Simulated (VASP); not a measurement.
# LuSb (P4/mmm) in VASP: single point with PBE

Aim: the single point of LuSb with PBE.

All numbers are computed with VASP 6.6.1; they aren't measurements. Logs are shortened: lines on timing, memory, paths and dates and some standing lists are left out, and cuts for length are marked.

## Step 1: The cell of the first run

It takes space group P4/mmm (No. 123, tetragonal). The conventional cell has a = 3.356 Å, b = 3.356 Å, c = 3.871 Å, α = 90.00°, β = 90.00°, γ = 90.00°. Within 4.0 Å of Lu (site symmetry 4/mmm) lie 8 Sb at 3.06 Å and 6 Lu at 3.36 to 3.87 Å. Within 4.0 Å of Sb (site symmetry 4/mmm) lie 8 Lu at 3.06 Å and 6 Sb at 3.36 to 3.87 Å.

## Step 2: Single point, PBE

The input, INCAR:

```
SYSTEM = LuSb
PREC     = Accurate       ! precision mode
ENCUT    = 600            ! plane-wave cutoff, eV
EDIFF    = 1E-6           ! SCF threshold, eV
ISMEAR   = 0              ! smearing method
SIGMA    = 0.05           ! smearing width, eV
LREAL    = .False.        ! projectors in reciprocal space
LASPH    = .True.         ! aspherical terms in the spheres
NELM     = 120            ! most SCF steps
ALGO     = Normal         ! electronic algorithm
ISIF     = 2              ! what is computed and relaxed
LWAVE    = .False.        ! write WAVECAR
LCHARG   = .False.        ! write CHGCAR
GGA      = PE             ! functional
NBANDS   = 22             ! bands
GGA_COMPAT= .False.
```

The input, KPOINTS:

```
regular mesh
0
Gamma
  6 6 5
  0 0 0
```

The input, POSCAR:

```
LuSb
1.0
    3.3557850382      0.0000000000      0.0000000000
    0.0000000000      3.3557850382      0.0000000000
    0.0000000000      0.0000000000      3.8707683198
Lu Sb
1 1
Direct
    0.0000000000      0.0000000000      0.0000000000
    0.5000000000      0.5000000000      0.5000000000
```

Potentials or basis: VASP PAW PBE potentials, release 64 (Lu, Sb).

The run is started by

```console
> cat potpaw_PBE.64/Lu/POTCAR potpaw_PBE.64/Sb/POTCAR > POTCAR
> mpirun -np 1 vasp_std > vasp.out
```

OUTCAR:

```text
SYSTEM = LuSb
   PREC = Accurate
   ENCUT = 600
   EDIFF = 1E-6
   ISMEAR = 0
   LREAL = .False.
   LASPH = .True.
   NELM = 120
   ISIF = 2
   GGA = PE

 ion  position               nearest neighbor table
   1  0.000  0.000  0.000-   2 3.06   2 3.06   2 3.06   2 3.06   2 3.06   2 3.06   2 3.06   2 3.06

   2  0.500  0.500  0.500-   1 3.06   1 3.06   1 3.06   1 3.06   1 3.06   1 3.06   1 3.06   1 3.06

  LATTYP: Found a simple tetragonal cell.
 ALAT       =     3.3557850382
 C/A-ratio  =     1.1534613438

  Lattice vectors:

 A1 = (   3.3557850382,   0.0000000000,   0.0000000000)
 A2 = (   0.0000000000,   3.3557850382,   0.0000000000)
 A3 = (   0.0000000000,   0.0000000000,   3.8707683198)

Analysis of symmetry for initial positions (statically):
=====================================================================
 Subroutine PRICEL returns:
 Original cell was already a primitive cell.

 Routine SETGRP: Setting up the symmetry group for a
 simple tetragonal supercell.

 Subroutine GETGRP returns: Found 16 space group operations
 (whereof 16 operations were pure point group operations)
 out of a pool of 16 trial point group operations.

The static configuration has the point symmetry D_4h.

Analysis of symmetry for dynamics (positions and initial velocities):
=====================================================================
 Subroutine PRICEL returns:
 Original cell was already a primitive cell.

 Routine SETGRP: Setting up the symmetry group for a
 simple tetragonal supercell.

 Subroutine GETGRP returns: Found 16 space group operations
 (whereof 16 operations were pure point group operations)
 out of a pool of 16 trial point group operations.

The dynamic configuration has the point symmetry D_4h.

 Subroutine INISYM returns: Found 16 space group operations
 (whereof 16 operations are pure point group operations),
 and found     1 'primitive' translations

----------------------------------------------------------------------------------------

                                     Primitive cell

  volume of cell :      43.5899

  direct lattice vectors                    reciprocal lattice vectors
     3.355785038  0.000000000  0.000000000     0.297992866  0.000000000  0.000000000
     0.000000000  3.355785038  0.000000000     0.000000000  0.297992866  0.000000000
     0.000000000  0.000000000  3.870768320     0.000000000  0.000000000  0.258346643

  length of vectors
     3.355785038  3.355785038  3.870768320     0.297992866  0.297992866  0.258346643

  position of ions in fractional coordinates (direct lattice)
     0.000000000  0.000000000  0.000000000
     0.500000000  0.500000000  0.500000000
[... 72 lines left out ...]
   LNONCOLLINEAR =      F non collinear calculations
   LSORBIT =      F    spin-orbit coupling
   LASPH  =      T    aspherical Exc in radial PAW
   ENCUT  =  600.0 eV  44.10 Ry    6.64 a.u.   6.70  6.70  7.73*2*pi/ulx,y,z
   NELM   =    120;   NELMIN=  2; NELMDL= -5     # of ELM steps
   EDIFF  = 0.1E-05   stopping-criterion for ELM
   LREAL  =      F    real-space projection
   EDIFFG = 0.1E-04   stopping-criterion for IOM
   NSW    =      0    number of steps for IOM
   IBRION =     -1    ionic relax: 0-MD 1-quasi-New 2-CG
   NFREE  =      0    steps in history (QN), initial steepest desc. (CG)
   ISIF   =      2    stress and relaxation
   ISYM   =      2    0-nonsym 1-usesym 2-fastsym
   POTIM  = 0.5000    time-step for ionic-motion
   TEBEG  =    0.0;   TEEND  =   0.0 temperature during run
   PSTRESS=    0.0 pullay stress
   NELECT =      30.0000    total number of electrons
   NUPDOWN=      -1.0000    fix difference up-down
   EMIN   =  10.00;   EMAX   =-10.00  energy-range for DOS
   EFERMI =   0.00;   METHOD = LEGACY
   ISMEAR =     0;   SIGMA  =   0.05  broadening in eV -4-tet -1-fermi 0-gaus
   EFERMI_NEDOS =   21; number of points for ismear=-14 and -15
   IALGO  =     38    algorithm
   IMIX   =      4    mixing-type and parameters
     AMIX     =   0.40;   BMIX     =  1.00
     AMIX_MAG =   1.60;   BMIX_MAG =  1.00
  volume/ion in A,a.u.               =      21.79       147.08
  Fermi-wavevector in a.u.,A,eV,Ry     =   1.445396  2.731402 28.424867  2.089169
  Thomas-Fermi vector in A             =   2.563582
   LORBIT       =      0    0 simple, 1 ext, 2 COOP (PROOUT), +10 PAW based schemes
   GGA     = PE    functional components
   LHFCALC =     F    Hartree Fock is set to
   AEXX    =    0.0000 exact exchange contribution
   IVDW    =     0    specifies the selected vdW correction
   LEPSILON=     F    determine dielectric tensor
   LRPA    =     F    only Hartree local field effects (RPA)
 non-spin polarized calculation
 Gauss-broadening in eV      SIGMA  =   0.05
  energy-cutoff  :      600.00
  volume of cell :       43.59
 maximum number of plane-waves:      1471
 NGX is ok and might be reduce to    28
   NGX = 13   NGY = 13   NGZ = 15

 number of electron      30.0000015 magnetization

 Free energy of the ion-electron system (eV)
  ---------------------------------------------------
  ext. energy  EPLUGINS =         0.00000000
  ---------------------------------------------------
  free energy    TOTEN  =        -9.58194451 eV

  energy without entropy =       -9.57906622  energy(sigma->0) =       -9.58050537

 E-fermi :   7.6887     XC(G=0): -11.6538

 val. band max:        7.6665931002   @ k =   0.1667   0.0000   0.4000
 cond. band min:       7.7184579278   @ k =   0.1667   0.0000   0.2000
 fundamental gap:      0.0518648276
 Fermi energy:         7.6887062580

 k-point     1 :       0.0000    0.0000    0.0000
  band No.  band energies     occupation
      1     -48.5791      2.00000
      2     -19.3350      2.00000
      3     -19.1365      2.00000
      4     -19.1365      2.00000
      5      -4.6795      2.00000
      6       2.5517      2.00000
[... 589 lines left out ...]
     21      14.7671      0.00000
     22      16.6365      0.00000

 [... further k-points ...]
[... 5 lines left out ...]
  --------------------------------------------------------------------------------------
  -------------------------------------------------------------------------------------
  Total        4.1809982      4.1809982      4.1797271      0.0000000     -0.0000000      0.0000000
  in kB      153.6756715    153.6756715    153.6289498      0.0000000     -0.0000000      0.0000000
  external PRESSURE =     153.6600976 kB  Pullay stress =       0.0000000 kB

 VOLUME and BASIS-vectors are now :
 -----------------------------------------------------------------------------
  energy-cutoff  :      600.00
  volume of cell :       43.59
      direct lattice vectors                 reciprocal lattice vectors
     3.355785038  0.000000000  0.000000000     0.297992866  0.000000000  0.000000000
     0.000000000  3.355785038  0.000000000     0.000000000  0.297992866  0.000000000
     0.000000000  0.000000000  3.870768320     0.000000000  0.000000000  0.258346643

 POSITION                                       TOTAL-FORCE (eV/Angst)
 -----------------------------------------------------------------------------------
      0.00000      0.00000      0.00000         0.000000      0.000000      0.000000
      1.67789      1.67789      1.93538         0.000000      0.000000      0.000000
 -----------------------------------------------------------------------------------
    total drift:                               -0.000000     -0.000000     -0.000000

  FREE ENERGIE OF THE ION-ELECTRON SYSTEM (eV)
  ---------------------------------------------------
  free  energy   TOTEN  =        -9.5819445140 eV

  energy  without entropy=       -9.5790662239  energy(sigma->0) =       -9.58050537
```

OSZICAR:

```text
N       E                     dE             d eps       ncg     rms          rms(c)
DAV:   1     0.140136102719E+03    0.14014E+03   -0.12731E+04  1762   0.456E+03
DAV:   2     0.250100427849E+01   -0.13764E+03   -0.13163E+03  1474   0.493E+02
DAV:   3    -0.918219439719E+01   -0.11683E+02   -0.11496E+02  1518   0.897E+01
DAV:   4    -0.971385071358E+01   -0.53166E+00   -0.52697E+00  1998   0.170E+01
DAV:   5    -0.972302727078E+01   -0.91766E-02   -0.91684E-02  1544   0.214E+00    0.568E+00
DAV:   6    -0.961204276565E+01    0.11098E+00   -0.25711E-01  1932   0.172E+01    0.310E+00
DAV:   7    -0.958343241763E+01    0.28610E-01   -0.93309E-02  1942   0.242E+00    0.667E-01
DAV:   8    -0.958191115765E+01    0.15213E-02   -0.61818E-03  2078   0.104E+00    0.181E-01
DAV:   9    -0.958191770004E+01   -0.65424E-05   -0.56687E-04  1988   0.208E-01    0.607E-02
DAV:  10    -0.958194324056E+01   -0.25541E-04   -0.84269E-05  1798   0.126E-01    0.107E-02
DAV:  11    -0.958194464576E+01   -0.14052E-05   -0.90841E-06  2032   0.623E-02    0.418E-03
DAV:  12    -0.958194451395E+01    0.13180E-06   -0.75063E-07   982   0.943E-03
   1 F= -.95819445E+01 E0= -.95805054E+01  d E =-.287829E-02
```

It took 64 s on 1 thread of Intel Xeon 8481C, shared host; peak memory 0.19 GiB.

What came out:

```yaml
Free_energy: -9.5819 eV
Pressure: 15.4 GPa
Band_gap_on_the_k_mesh: zero (bands 15 and 16 overlap by 1.17 eV)
```

Levels at points of the mesh, in eV from the Fermi level:
| k point | band 13 | band 14 | band 15 | band 16 | band 17 | band 18 |
| --- | --- | --- | --- | --- | --- | --- |
| (0.00, 0.00, 0.00) | -1.52 | -1.10 | -0.85 | 1.42 | 1.42 | 3.89 |
| (0.50, 0.00, 0.00) | -5.03 | -2.30 | -0.07 | 0.24 | 4.26 | 4.51 |
| (0.50, 0.50, 0.00) | -3.78 | -3.78 | -1.34 | 1.07 | 1.07 | 1.45 |

Caveat: the cell stands under pressure; spin-orbit coupling is left out, which moves the levels of the heavy elements.

The gap in the log of VASP goes by the Fermi energy; the results here count the filled bands.